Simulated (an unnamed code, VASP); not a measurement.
Re3RuAu: VASP beside the unnamed code

```
Re Ru Au
1.0
     4.70378    0.00000    0.00000
     0.00000    4.70378    0.00000
     0.00000    0.00000    4.70378
Re Ru Au
3 1 1
Direct
  0.50000 0.50000 0.00000
  0.00000 0.50000 0.50000
  0.50000 0.00000 0.50000
  0.00000 0.00000 0.00000
  0.50000 0.50000 0.50000
```

Change from the starting cell: species swapped into the SrCoO3 type (Pm-3m, No. 221).

Alike in both runs: task relaxation of cell and atoms; functional PBE; k mesh 8 × 8 × 8; occupations gaussian, width 0.1 eV; no spin polarisation.

```csv
,VASP,unnamed code
version,VASP 6.6.1,unnamed code
potentials or method,"VASP PAW PBE potentials, release 64 (Re, Ru_pv, Au)","scalar-relativistic, plane waves, PAW"
plane-wave cutoff (eV),600,420
valence electrons in the cell,46,80
```

|  | VASP | unnamed code | unnamed code less VASP |
| --- | --- | --- | --- |
| gap on the k mesh at the Fermi level, each at its own relaxed structure (eV) | none | none | - |
| relaxed volume (Å³/atom) | 20.79 | 20.89 | +0.096 |
| relaxed cell length with the largest relative difference (Å) | 4.702 | 4.709 | +0.0072 |

A gap of «none» marks a metal or a gap that the smearing closes. The two sets of potentials don't hold the same shells in valence.

Spin-orbit coupling is left out, which matters for the levels of Au, Re.

Cost of the runs:

|  | VASP | unnamed code |
| --- | --- | --- |
| wall time | not given | 28 s |
| run on | 1 core | 1 thread |
| processor | AMD EPYC 9R45 (Zen 5) | Intel Xeon Platinum 8375C (Ice Lake) |
| launch command | `mpirun -np 1 vasp_std > vasp.out` | `dft run input.yaml --threads 1 --pin off --max-ram 2048MiB --backend cpu --events-out ev --progress --plain --runs-dir out` |

Each run was timed once on a host shared with other jobs, which can slow it. The unnamed code's time covers its whole relaxation, of 4 steps. The unnamed code was a development build. These times show the scale of the cost.
